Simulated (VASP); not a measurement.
Calculation: PBE GGA with D3 dispersion (Becke-Johnson damping), VASP's PBE PAW potentials (set 64) (plane waves; VASP).

A VASP calculation is set up with these files.

File POSCAR:
```
SrCl2
1.0
  0.0000000000   3.4900000000   3.4900000000
  3.4900000000   0.0000000000   3.4900000000
  3.4900000000   3.4900000000   0.0000000000
Sr Cl
1 2
Cartesian
  0.0000000000   0.0000000000   0.0000000000
  1.7450000000   1.7450000000   1.7450000000
  5.2350000000   5.2350000000   5.2350000000
```

### INCAR
```
ALGO  =  Normal
EDIFF  =  1E-6
EDIFFG  =  -0.02
ENCUT  =  520
GGA  =  PE
IBRION  =  2
ISIF  =  3
ISMEAR  =  0
IVDW  =  12
LASPH  =  .True.
LCHARG  =  .False.
LMAXMIX  =  4
LREAL  =  .False.
LWAVE  =  .False.
NELM  =  100
NSW  =  60
PREC  =  Accurate
SIGMA  =  0.05
SYSTEM  =  SrCl2
```

**KPOINTS**
```
Regular mesh
0
Gamma
 5 5 5
```

POTCAR, in this order: Sr_sv Cl (PBE.64 set). Program: vasp_std.

Output of the run:

### OUTCAR
```
 ion  position               nearest neighbor table
   1  0.000  0.000  0.000-   3 3.02   3 3.02   3 3.02   2 3.02   3 3.02   2 3.02   2 3.02   2 3.02
  LATTYP: Found a face centered cubic cell.
 ALAT       =     6.9800000000
 Subroutine PRICEL returns:
 Original cell was already a primitive cell.
 Subroutine GETGRP returns: Found 48 space group operations
The static configuration has the point symmetry O_h .
The dynamic configuration has the point symmetry O_h .
 Subroutine INISYM returns: Found 48 space group operations
 Subroutine IBZKPT returns following result:
 Found     10 irreducible k-points:

 Following reciprocal coordinates:
            Coordinates               Weight
  0.000000  0.000000  0.000000      1.000000
  0.200000  0.000000  0.000000      8.000000
  0.400000  0.000000  0.000000      8.000000
  0.200000  0.200000  0.000000      6.000000
  0.400000  0.200000  0.000000     24.000000
 -0.400000  0.200000  0.000000     24.000000
 -0.200000  0.200000  0.000000     12.000000
  0.400000  0.400000  0.000000      6.000000
 -0.400000  0.400000  0.000000     12.000000
 -0.400000  0.400000  0.200000     24.000000
   k-points           NKPTS =     10   k-points in BZ     NKDIM =     10   number of bands    NBANDS=     16
   number of dos      NEDOS =    301   number of ions     NIONS =      3
   total plane-waves  NPLWV =  64000
   dimension x,y,z NGX =    40 NGY =   40 NGZ =   40
   dimension x,y,z NGXF=    80 NGYF=   80 NGZF=   80
   ions per type =               1   2
   PREC   = accura    normal or accurate (medium, high low for compatibility)
   ISTART =      0    job   : 0-new  1-cont  2-samecut
   ICHARG =      2    charge: 1-file 2-atom 10-const
   ISPIN  =      1    spin polarized calculation?
   LNONCOLLINEAR =      F non collinear calculations
   LSORBIT =      F    spin-orbit coupling
   INIWAV =      1    electr: 0-lowe 1-rand  2-diag
   ENCUT  =  520.0 eV  38.22 Ry    6.18 a.u.   9.18  9.18  9.18*2*pi/ulx,y,z
   NELM   =    100;   NELMIN=  2; NELMDL= -5     # of ELM steps
   EDIFF  = 0.1E-05   stopping-criterion for ELM
   LREAL  =      F    real-space projection
   NLSPLINE    = F    spline interpolate recip. space projectors
   LMAXMIX     =    4 max onsite mixed and CHGCAR
   VOSKOWN=      0    Vosko Wilk Nusair interpolation
   EDIFFG = -.2E-01   stopping-criterion for IOM
   NSW    =     60    number of steps for IOM
   NBLOCK =      1;   KBLOCK =     60    inner block; outer block
   IBRION =      2    ionic relax: 0-MD 1-quasi-New 2-CG
   NFREE  =      1    steps in history (QN), initial steepest desc. (CG)
   ISIF   =      3    stress and relaxation
   ISYM   =      2    0-nonsym 1-usesym 2-fastsym
   TEIN   =    0.0    initial temperature
   TEBEG  =    0.0;   TEEND  =   0.0 temperature during run
   SMASS  =  -3.00    Nose mass-parameter (am)
   PSTRESS=    0.0 pullay stress
   NELECT =      24.0000    total number of electrons
   EFERMI =   0.00;   METHOD = LEGACY
   ISMEAR =     0;   SIGMA  =   0.05  broadening in eV -4-tet -1-fermi 0-gaus
   IALGO  =     38    algorithm
   LDIAG  =      T    sub-space diagonalisation (order eigenvalues)
   IMIX   =      4    mixing-type and parameters
     AMIX     =   0.40;   BMIX     =  1.00
     AMIX_MAG =   1.60;   BMIX_MAG =  1.00
     AMIN     =   0.10
   GGA     = PE    functional components
   VOSKOWN =     0    Vosko Wilk Nusair interpolation
   LHFCALC =     F    Hartree Fock is set to
   LHFONE  =     F    Hartree Fock one center treatment
   AEXX    =    0.0000 exact exchange contribution
   IVDW    =    12    specifies the selected vdW correction
   LEPSILON=     F    determine dielectric tensor
   LRPA    =     F    only Hartree local field effects (RPA)
  energy-cutoff  :      520.00
  volume of cell :       85.02
...
```

OSZICAR:
```
       N       E                     dE             d eps       ncg     rms          rms(c)
DAV:   1     0.154797293167E+03    0.15480E+03   -0.11820E+04   320   0.135E+03
DAV:   2    -0.336520907542E+01   -0.15816E+03   -0.15477E+03   424   0.244E+02
DAV:   3    -0.126716317291E+02   -0.93064E+01   -0.93001E+01   408   0.663E+01
DAV:   4    -0.130579213396E+02   -0.38629E+00   -0.38621E+00   576   0.103E+01
DAV:   5    -0.130601382212E+02   -0.22169E-02   -0.22169E-02   424   0.745E-01    0.130E+01
DAV:   6    -0.127649259751E+02    0.29521E+00   -0.78143E-01   416   0.511E+00    0.849E+00
DAV:   7    -0.127756373605E+02   -0.10711E-01   -0.45245E-01   464   0.428E+00    0.203E+00
DAV:   8    -0.127801823731E+02   -0.45450E-02   -0.63437E-02   400   0.152E+00    0.320E-01
DAV:   9    -0.127817893697E+02   -0.16070E-02   -0.26232E-03   464   0.323E-01    0.118E-01
DAV:  10    -0.127830337687E+02   -0.12444E-02   -0.10347E-03   392   0.215E-01    0.325E-02
DAV:  11    -0.127831304411E+02   -0.96672E-04   -0.12389E-04   456   0.650E-02    0.382E-02
DAV:  12    -0.127831375967E+02   -0.71556E-05   -0.15012E-05   424   0.221E-02    0.117E-02
DAV:  13    -0.127831404173E+02   -0.28206E-05   -0.86073E-06   408   0.163E-02    0.386E-03
DAV:  14    -0.127831403326E+02    0.84713E-07   -0.34690E-07   328   0.410E-03
   1 F= -.13446493E+02 E0= -.13446493E+02  d E =-.134465E+02
       N       E                     dE             d eps       ncg     rms          rms(c)
DAV:   1    -0.127859038899E+02   -0.27635E-02   -0.16581E-01   424   0.292E+00    0.601E-01
DAV:   2    -0.127799732379E+02    0.59307E-02   -0.14247E-02   376   0.784E-01    0.208E-01
DAV:   3    -0.127787311197E+02    0.12421E-02   -0.38480E-03   552   0.381E-01    0.145E-01
DAV:   4    -0.127787572271E+02   -0.26107E-04   -0.29181E-04   576   0.975E-02    0.935E-02
DAV:   5    -0.127788060921E+02   -0.48865E-04   -0.12143E-04   552   0.571E-02    0.204E-02
DAV:   6    -0.127788082030E+02   -0.21108E-05   -0.47394E-06   416   0.171E-02    0.476E-03
DAV:   7    -0.127788093546E+02   -0.11516E-05   -0.35986E-07   304   0.597E-03    0.821E-04
DAV:   8    -0.127788093927E+02   -0.38122E-07   -0.65318E-08   240   0.183E-03
   2 F= -.13447025E+02 E0= -.13447025E+02  d E =-.531794E-03
```

### OUTCAR
```
------------------------ aborting loop because EDIFF is reached ----------------------------------------
 Edisp (eV)   -0.66822
  FORCE on cell =-STRESS in cart. coord.  units (eV):
  Direction    XX          YY          ZZ          XY          YZ          ZX
  --------------------------------------------------------------------------------------
  Total      -0.00586    -0.00586    -0.00586    -0.00000     0.00000     0.00000
  in kB      -0.11127    -0.11127    -0.11127    -0.00000     0.00000     0.00000
  external pressure =       -0.11 kB  Pullay stress =        0.00 kB
  volume of cell :       84.42
      direct lattice vectors                 reciprocal lattice vectors
     0.000000000  3.481786208  3.481786208    -0.143604452  0.143604452  0.143604452
     3.481786208  0.000000000  3.481786208     0.143604452 -0.143604452  0.143604452
     3.481786208  3.481786208 -0.000000000     0.143604452  0.143604452 -0.143604452
 POSITION                                       TOTAL-FORCE (eV/Angst)
 -----------------------------------------------------------------------------------
      6.96357      6.96357      6.96357        -0.000000     -0.000000     -0.000000
      1.74089      1.74089      1.74089         0.000000      0.000000      0.000000
      5.22268      5.22268      5.22268        -0.000000     -0.000000     -0.000000
 -----------------------------------------------------------------------------------
    total drift:                               -0.000000      0.000000      0.000000
  FREE ENERGIE OF THE ION-ELECTRON SYSTEM (eV)
  ---------------------------------------------------
  free  energy   TOTEN  =       -13.4470245156 eV

  energy  without entropy=      -13.4470245156  energy(sigma->0) =      -13.44702452

 reached required accuracy - stopping structural energy minimisation
```
(Selected blocks of OUTCAR.)

### CONTCAR
```
SrCl2
   1.00000000000000
     0.0000000000000000    3.4817862076166648    3.4817862076166648
     3.4817862076166648    0.0000000000000000    3.4817862076166648
     3.4817862076166648    3.4817862076166648   -0.0000000000000000
  Sr              Cl
     1     2
Direct
     1.0000000000000000    1.0000000000000000    1.0000000000000000
     0.2500000000000000    0.2500000000000000    0.2500000000000000
     0.7500000000000000    0.7500000000000000    0.7500000000000000
```

The compound is SrCl2 in the fluorite structure. This run relaxes it. Symmetry was kept, so distortions that lower it aren't found.
